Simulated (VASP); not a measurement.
# ScAlN2 (P3m1) in VASP: a series of runs

ScAlN2 is run at these levels: PBEsol; tasks: single point, relaxation of cell and atoms.

All numbers are computed with VASP 6.6.1; they aren't measurements. Logs are shortened: lines on timing, memory, paths and dates and some standing lists are left out, and cuts for length are marked.

## (1) The cell of the first run

The structure is trigonal, space group P3m1 (No. 156). Conventional cell: a = 3.305 Å, b = 3.305 Å, c = 10.350 Å, α = 90.00°, β = 90.00°, γ = 120.00°. Al (site symmetry 3m) has 4 N at 1.90 to 1.97 Å within 2.5 Å. Al (site symmetry 3m) has 4 N at 1.88 to 1.97 Å within 2.5 Å. N (site symmetry 3m) has 4 Al at 1.90 to 1.97 Å within 2.5 Å. Within 2.5 Å of N (site symmetry 3m) lie 1 Al at 1.88 Å and 3 Sc at 2.01 Å. N (site symmetry 3m) has 4 Sc at 2.03 to 2.12 Å within 2.7 Å. Within 2.6 Å of N (site symmetry 3m) lie 3 Al at 1.97 Å and 1 Sc at 2.14 Å. Sc (site symmetry 3m) has 4 N at 2.01 to 2.12 Å within 2.7 Å. Within 2.7 Å of Sc (site symmetry 3m) lie 4 N at 2.03 to 2.14 Å.

## (2) Single point, PBEsol

Input file INCAR:

```
PREC = Accurate ; ENCUT = 520
EDIFF = 1E-7 ; ISMEAR = -1
SIGMA = 0.02 ; LREAL = F
LASPH = T ; NELM = 60
ALGO = Normal ; ISIF = 2
LWAVE = F ; LCHARG = T
GGA = PS ; LELF = T
LVHAR = T ; NBANDS = 34
```

Input file KPOINTS:

```
Automatic mesh
0
Gamma
  9 9 2
```

Input file POSCAR:

```
ScAlN2
1.0
    3.3046644441      0.0000000000      0.0000000000
   -1.6523322221      2.8619233596      0.0000000000
    0.0000000000      0.0000000000     10.3503616117
Al N Sc
2 4 2
Direct
    0.3333333333      0.6666666667      0.0286679876
    0.6666666667      0.3333333333      0.2578515537
    0.3333333333      0.6666666667      0.2120668889
    0.6666666667      0.3333333333      0.4398211601
    0.3333333333      0.6666666667      0.7066040052
    0.6666666667      0.3333333333      0.9800128540
    0.3333333333      0.6666666667      0.5020872234
    0.6666666667      0.3333333333      0.7734047555
```

Potentials or basis: VASP PAW PBE potentials, release 64 (Al, N, Sc_sv).

Launch:

```
$ cat potpaw_PBE.64/Al/POTCAR potpaw_PBE.64/N/POTCAR potpaw_PBE.64/Sc_sv/POTCAR > POTCAR
$ mpirun -np 1 vasp_std > vasp.out
```

OUTCAR:

```text
PREC = Accurate
   ENCUT = 520
   EDIFF = 1E-7
   ISMEAR = -1
   LREAL = F
   LASPH = T
   NELM = 60
   ISIF = 2
   GGA = PS

 ion  position               nearest neighbor table
   1  0.333  0.667  0.029-   3 1.90   6 1.97   6 1.97   6 1.97   2 3.04   2 3.04   2 3.04   8 3.26
                             8 3.26   8 3.26
   2  0.667  0.333  0.258-   4 1.88   3 1.97   3 1.97   3 1.97   1 3.04   1 3.04   1 3.04   7 3.17
                             7 3.17   7 3.17
   3  0.333  0.667  0.212-   1 1.90   2 1.97   2 1.97   2 1.97
   4  0.667  0.333  0.440-   2 1.88   7 2.01   7 2.01   7 2.01
   5  0.333  0.667  0.707-   8 2.03   8 2.03   8 2.03   7 2.12
   6  0.667  0.333  0.980-   1 1.97   1 1.97   1 1.97   8 2.14
   7  0.333  0.667  0.502-   4 2.01   4 2.01   4 2.01   5 2.12   2 3.17   2 3.17   2 3.17   8 3.40
                             8 3.40   8 3.40
   8  0.667  0.333  0.773-   5 2.03   5 2.03   5 2.03   6 2.14   1 3.26   1 3.26   1 3.26   7 3.40
                             7 3.40   7 3.40

  LATTYP: Found a hexagonal cell.
 ALAT       =     3.3046644441
 C/A-ratio  =     3.1320461689

  Lattice vectors:

 A1 = (   3.3046644441,   0.0000000000,   0.0000000000)
 A2 = (  -1.6523322221,   2.8619233596,   0.0000000000)
 A3 = (   0.0000000000,   0.0000000000,  10.3503616117)

Analysis of symmetry for initial positions (statically):
=====================================================================
 Subroutine PRICEL returns:
 Original cell was already a primitive cell.

 Routine SETGRP: Setting up the symmetry group for a
 hexagonal supercell.

 Subroutine GETGRP returns: Found  6 space group operations
 (whereof  6 operations were pure point group operations)
 out of a pool of 24 trial point group operations.

The static configuration has the point symmetry C_3v.

Analysis of symmetry for dynamics (positions and initial velocities):
=====================================================================
 Subroutine PRICEL returns:
 Original cell was already a primitive cell.

 Routine SETGRP: Setting up the symmetry group for a
 hexagonal supercell.

 Subroutine GETGRP returns: Found  6 space group operations
 (whereof  6 operations were pure point group operations)
 out of a pool of 24 trial point group operations.

The dynamic configuration has the point symmetry C_3v.

 Subroutine INISYM returns: Found  6 space group operations
 (whereof  6 operations are pure point group operations),
 and found     1 'primitive' translations

----------------------------------------------------------------------------------------

                                     Primitive cell

  volume of cell :      97.8906

  direct lattice vectors                    reciprocal lattice vectors
     3.304664444  0.000000000  0.000000000     0.302602584  0.174707683  0.000000000
    -1.652332222  2.861923360  0.000000000     0.000000000  0.349415367  0.000000000
     0.000000000  0.000000000 10.350361612     0.000000000  0.000000000  0.096614982

  length of vectors
     3.304664444  3.304664444 10.350361612     0.349415367  0.349415367  0.096614982

  position of ions in fractional coordinates (direct lattice)
     0.333333333  0.666666667  0.028667988
     0.666666667  0.333333333  0.257851554
     0.333333333  0.666666667  0.212066889
     0.666666667  0.333333333  0.439821160
     0.333333333  0.666666667  0.706604005
     0.666666667  0.333333333  0.980012854
     0.333333333  0.666666667  0.502087223
     0.666666667  0.333333333  0.773404756

  ion indices of the primitive-cell ions
   primitive index   ion index
                 1           1
                 2           2
                 3           3
                 4           4
                 5           5
                 6           6
                 7           7
                 8           8

----------------------------------------------------------------------------------------

 KPOINTS: Automatic mesh

Automatic generation of k-mesh.
 Grid dimensions read from file:
 generate k-points for:    9    9    2

 Generating k-lattice:

  Cartesian coordinates                     Fractional coordinates (reciprocal lattice)
     0.033622509  0.019411965  0.000000000     0.111111111  0.000000000  0.000000000
     0.000000000  0.038823930  0.000000000     0.000000000  0.111111111  0.000000000
     0.000000000  0.000000000  0.048307491     0.000000000  0.000000000  0.500000000

  Length of vectors
     0.038823930  0.038823930  0.048307491

  Shift w.r.t. Gamma in fractional coordinates (k-lattice)
     0.000000000  0.000000000  0.000000000

 Subroutine IBZKPT returns following result:
 ===========================================

 Found     24 irreducible k-points:

 Following reciprocal coordinates:
            Coordinates               Weight
  0.000000  0.000000  0.000000      1.000000
  0.111111 -0.000000  0.000000      6.000000
  0.222222  0.000000  0.000000      6.000000
  0.333333  0.000000  0.000000      6.000000
  0.444444  0.000000  0.000000      6.000000
  0.111111  0.111111  0.000000      6.000000
[... 16 lines left out ...]
  0.333333  0.222222  0.500000     12.000000
  0.333333  0.333333  0.500000      2.000000
   k-points           NKPTS =     24   k-points in BZ     NKDIM =     24   number of bands    NBANDS=     34
   number of dos      NEDOS =    301   number of ions     NIONS =      8
   total plane-waves  NPLWV =  62720
   dimension x,y,z NGX =    28 NGY =   28 NGZ =   80
   dimension x,y,z NGXF=    56 NGYF=   56 NGZF=  160
   ions per type =               2   4   2
   NGX,Y,Z   is equivalent  to a cutoff of  14.09, 14.09, 12.85 a.u.
   NGXF,Y,Z  is equivalent  to a cutoff of  28.17, 28.17, 25.70 a.u.
 SYSTEM =  unknown system
   PREC   = accura    normal or accurate (medium, high low for compatibility)
   ISTART =      0    job   : 0-new  1-cont  2-samecut
   ICHARG =      2    charge: 1-file 2-atom 10-const
   ISPIN  =      1    spin polarized calculation?
   LNONCOLLINEAR =      F non collinear calculations
   LSORBIT =      F    spin-orbit coupling
   LASPH  =      T    aspherical Exc in radial PAW
   ENCUT  =  520.0 eV  38.22 Ry    6.18 a.u.   6.14  6.14 19.24*2*pi/ulx,y,z
   NELM   =     60;   NELMIN=  2; NELMDL= -5     # of ELM steps
   EDIFF  = 0.1E-06   stopping-criterion for ELM
   LREAL  =      F    real-space projection
   EDIFFG = 0.1E-05   stopping-criterion for IOM
   NSW    =      0    number of steps for IOM
   IBRION =     -1    ionic relax: 0-MD 1-quasi-New 2-CG
   NFREE  =      0    steps in history (QN), initial steepest desc. (CG)
   ISIF   =      2    stress and relaxation
   ISYM   =      2    0-nonsym 1-usesym 2-fastsym
   POTIM  = 0.5000    time-step for ionic-motion
   TEBEG  =    0.0;   TEEND  =   0.0 temperature during run
   PSTRESS=    0.0 pullay stress
   NELECT =      48.0000    total number of electrons
   NUPDOWN=      -1.0000    fix difference up-down
   EMIN   =  10.00;   EMAX   =-10.00  energy-range for DOS
   EFERMI =   0.00;   METHOD = LEGACY
   ISMEAR =    -1;   SIGMA  =   0.02  broadening in eV -4-tet -1-fermi 0-gaus
   EFERMI_NEDOS =   21; number of points for ismear=-14 and -15
   IALGO  =     38    algorithm
   IMIX   =      4    mixing-type and parameters
     AMIX     =   0.40;   BMIX     =  1.00
     AMIX_MAG =   1.60;   BMIX_MAG =  1.00
  volume/ion in A,a.u.               =      12.24        82.57
  Fermi-wavevector in a.u.,A,eV,Ry     =   1.290947  2.439535 22.674696  1.666543
  Thomas-Fermi vector in A             =   2.422747
   LORBIT       =      0    0 simple, 1 ext, 2 COOP (PROOUT), +10 PAW based schemes
   GGA     = PS    functional components
   LHFCALC =     F    Hartree Fock is set to
   AEXX    =    0.0000 exact exchange contribution
   IVDW    =     0    specifies the selected vdW correction
   LEPSILON=     F    determine dielectric tensor
   LRPA    =     F    only Hartree local field effects (RPA)
 non-spin polarized calculation
  energy-cutoff  :      520.00
  volume of cell :       97.89
 maximum number of plane-waves:      2654
 NGX is ok and might be reduce to    28
   NGX = 13   NGY = 13   NGZ = 39

 number of electron      48.0000001 magnetization

 Free energy of the ion-electron system (eV)
  ---------------------------------------------------
  ext. energy  EPLUGINS =         0.00000000
  ---------------------------------------------------
  free energy    TOTEN  =       -68.03319980 eV

  energy without entropy =      -68.03319980  energy(sigma->0) =      -68.03319980

 E-fermi :   4.5495     XC(G=0): -10.9403

 val. band max:        4.0991889284   @ k =   0.3333   0.3333   0.0000
 cond. band min:       7.1675355099   @ k =   0.3333   0.3333   0.5000
 fundamental gap:      3.0683465815
 Fermi energy:         4.5495458527

 k-point     1 :       0.0000    0.0000    0.0000
  band No.  band energies     occupation
      1     -42.4652      2.00000
      2     -42.1798      2.00000
      3     -21.3915      2.00000
      4     -21.1389      2.00000
      5     -21.1389      2.00000
      6     -21.0578      2.00000
[... 26 lines left out ...]
     33      12.0148      0.00000
     34      12.1829      0.00000

 k-point     2 :       0.1111   -0.0000    0.0000
  band No.  band energies     occupation
      1     -42.4595      2.00000
      2     -42.1742      2.00000
      3     -21.3838      2.00000
      4     -21.1946      2.00000
      5     -21.1503      2.00000
      6     -21.0536      2.00000
[... 26 lines left out ...]
     33      11.7896      0.00000
     34      12.2002      0.00000
[... 775 lines left out ...]
     33      11.1242      0.00000
     34      11.7409      0.00000

 k-point    24 :       0.3333    0.3333    0.5000
  band No.  band energies     occupation
      1     -42.4105      2.00000
      2     -42.1255      2.00000
      3     -21.5445      2.00000
      4     -21.3886      2.00000
      5     -21.2981      2.00000
      6     -21.2047      2.00000
[... 26 lines left out ...]
     33      11.2729      0.00000
     34      11.9599      0.00000

------------------------ aborting loop because EDIFF is reached ----------------------------------------

  FORCE on cell =-STRESS in cart. coord.  units (eV):
  Direction    XX          YY          ZZ          XY          YZ          ZX
  --------------------------------------------------------------------------------------
  -------------------------------------------------------------------------------------
  Total        0.2462068      0.2462068      0.2714111     -0.0000000      0.0000000      0.0000000
  in kB        4.0296723      4.0296723      4.4421916     -0.0000000      0.0000000      0.0000000
  external PRESSURE =       4.1671788 kB  Pullay stress =       0.0000000 kB

 VOLUME and BASIS-vectors are now :
 -----------------------------------------------------------------------------
  energy-cutoff  :      520.00
  volume of cell :       97.89
      direct lattice vectors                 reciprocal lattice vectors
     3.304664444  0.000000000  0.000000000     0.302602584  0.174707683  0.000000000
    -1.652332222  2.861923360  0.000000000     0.000000000  0.349415367  0.000000000
     0.000000000  0.000000000 10.350361612     0.000000000  0.000000000  0.096614982

 POSITION                                       TOTAL-FORCE (eV/Angst)
 -----------------------------------------------------------------------------------
     -0.00000      1.90795      0.29672         0.000000      0.000000     -0.006391
      1.65233      0.95397      2.66886         0.000000     -0.000000     -0.010527
     -0.00000      1.90795      2.19497         0.000000     -0.000000      0.003248
      1.65233      0.95397      4.55231         0.000000     -0.000000     -0.048072
     -0.00000      1.90795      7.31361        -0.000000     -0.000000     -0.016035
      1.65233      0.95397     10.14349        -0.000000     -0.000000      0.034556
     -0.00000      1.90795      5.19678        -0.000000     -0.000000      0.022818
      1.65233      0.95397      8.00502        -0.000000      0.000000      0.020403
 -----------------------------------------------------------------------------------
    total drift:                               -0.000000      0.000000     -0.000431

  FREE ENERGIE OF THE ION-ELECTRON SYSTEM (eV)
  ---------------------------------------------------
  free  energy   TOTEN  =       -68.0331998040 eV

  energy  without entropy=      -68.0331998040  energy(sigma->0) =      -68.03319980
```

It took 3 min on 1 thread of Intel Xeon 8259CL, shared host; peak memory 0.27 GiB.

What came out:

```
Free energy            : -68.0332 eV
Pressure               : 0.4 GPa
Largest force          : 0.048 eV/Å
Band gap on the k mesh : 3.07 eV, indirect (the least direct gap lies 3.2 meV higher)
```

Forces on the atoms (eV/Å):
```
Al   0.000  0.000 -0.006
Al   0.000  0.000 -0.011
N    0.000  0.000  0.003
N    0.000  0.000 -0.048
N    0.000  0.000 -0.016
N    0.000  0.000  0.035
Sc   0.000  0.000  0.023
Sc   0.000  0.000  0.020
```

Levels at points of the mesh, in eV from the valence-band top:
```csv
k point,band 20,band 21,band 22,band 23,band 24,band 25,band 26,band 27,band 28,band 29
"(0.00, 0.00, 0.00)",-0.94,-0.94,-0.47,-0.47,-0.23,3.47,4.86,4.87,4.87,5.66
"(0.00, 0.00, 0.50)",-0.91,-0.91,-0.50,-0.48,-0.48,3.80,4.73,4.88,4.88,5.64
```

Caveat: the PAW data sets were made with another functional, which shifts forces and pressure a little. A hybrid or GW would open this gap; PBEsol tends to underestimate it.

## (3) Relaxation of cell and atoms, PBEsol

This run uses another cell than the first one, of 12.46 Å³/atom, 1.018 times its volume.

Input file INCAR:

```
SYSTEM = ScAlN2
PREC = Accurate ; ENCUT = 600
EDIFF = 1E-7 ; ISMEAR = -1
SIGMA = 0.02 ; LREAL = .False.
LASPH = .True. ; NELM = 60
ALGO = Normal ; ISIF = 3
LWAVE = .False. ; LCHARG = .False.
GGA = PS ; IBRION = 2
NSW = 100 ; EDIFFG = -0.015
```

Input file KPOINTS:

```
Automatic mesh
0
Gamma
  9 9 2
  0 0 0
```

Input file POSCAR:

```
ScAlN2
1.0
    3.3015000000      0.0000000000      0.0000000000
   -1.6507500000      2.8591828706      0.0000000000
    0.0000000000      0.0000000000     10.5610000000
Al N Sc
2 4 2
Direct
    0.3333333333      0.6666666667      0.0324940820
    0.6666666667      0.3333333333      0.2683145535
    0.3333333333      0.6666666667      0.2103027175
    0.6666666667      0.3333333333      0.4461231891
    0.3333333333      0.6666666667      0.7033263895
    0.6666666667      0.3333333333      0.9675059180
    0.3333333333      0.6666666667      0.5041350251
    0.6666666667      0.3333333333      0.7683145535
```

Potentials or basis: VASP PAW PBE potentials, release 64 (Al, N, Sc_sv).

Launch:

```
$ cat potpaw_PBE.64/Al/POTCAR potpaw_PBE.64/N/POTCAR potpaw_PBE.64/Sc_sv/POTCAR > POTCAR
$ mpirun -np 1 vasp_std > vasp.out
```

Wall time 19 min (1 thread of Intel Xeon 8259CL, shared host); peak memory 0.31 GiB.

Results (log left out):

* Free energy: -68.0429 eV
* Relaxed volume: 12.26 Å³/atom
* Relaxed cell: a = 3.305 Å, b = 3.305 Å, c = 10.370 Å, α = 90.00°, β = 90.00°, γ = 120.00°
* Space group after relaxing (to 0.05 Å): P3m1 (No. 156)
* Energy gained by relaxing: 30.1 meV/atom
* Ionic steps: 12
* Pressure after relaxing: 0.0 GPa
* Largest force after relaxing: 0.012 eV/Å
* Band gap on the k mesh: 3.05 eV, indirect (the least direct gap lies 3.3 meV higher)

Forces on the atoms (eV/Å):
```
Al   0.000  0.000  0.005
Al   0.000  0.000  0.000
N    0.000  0.000  0.000
N    0.000  0.000  0.001
N    0.000  0.000 -0.012
N    0.000  0.000  0.004
Sc   0.000  0.000 -0.001
Sc   0.000  0.000  0.004
```

Step by step:
```csv
step,energy change (eV),largest force (eV/Å),pressure (GPa),volume (Å³)
1,0.0000,1.6592,-1.02,99.69
2,-0.1141,1.5419,-0.41,98.55
3,-0.1573,0.6305,-0.79,98.95
4,-0.2067,0.2943,0.58,97.97
5,-0.2143,0.4390,1.48,97.40
6,-0.2398,0.0918,-0.17,98.19
7,-0.2398,0.0916,-0.17,98.19
8,-0.2403,0.0230,0.05,98.04
9,-0.2403,0.0221,0.04,98.05
10,-0.2404,0.0178,0.01,98.07
11,-0.2404,0.0222,0.00,98.08
12,-0.2404,0.0118,-0.01,98.08
```

Final structure:
```
Al N Sc
1.0
     3.30477    0.00000    0.00000
    -1.65239    2.86201    0.00000
     0.00000    0.00000   10.37024
Al N Sc
2 4 2
Direct
  0.33333 0.66667 0.02880
  0.66667 0.33333 0.25767
  0.33333 0.66667 0.21184
  0.66667 0.33333 0.43932
  0.33333 0.66667 0.70664
  0.66667 0.33333 0.98021
  0.33333 0.66667 0.50223
  0.66667 0.33333 0.77380
```

Levels at points of the mesh, in eV from the valence-band top:
```csv
k point,band 20,band 21,band 22,band 23,band 24,band 25,band 26,band 27,band 28,band 29
"(0.00, 0.00, 0.00)",-0.95,-0.95,-0.48,-0.48,-0.24,3.45,4.84,4.84,4.85,5.63
"(0.00, 0.00, 0.50)",-0.91,-0.91,-0.51,-0.49,-0.49,3.78,4.71,4.86,4.86,5.61
```

Caveat: the PAW data sets were made with another functional, which shifts forces and pressure a little. A hybrid or GW would open this gap; PBEsol tends to underestimate it.
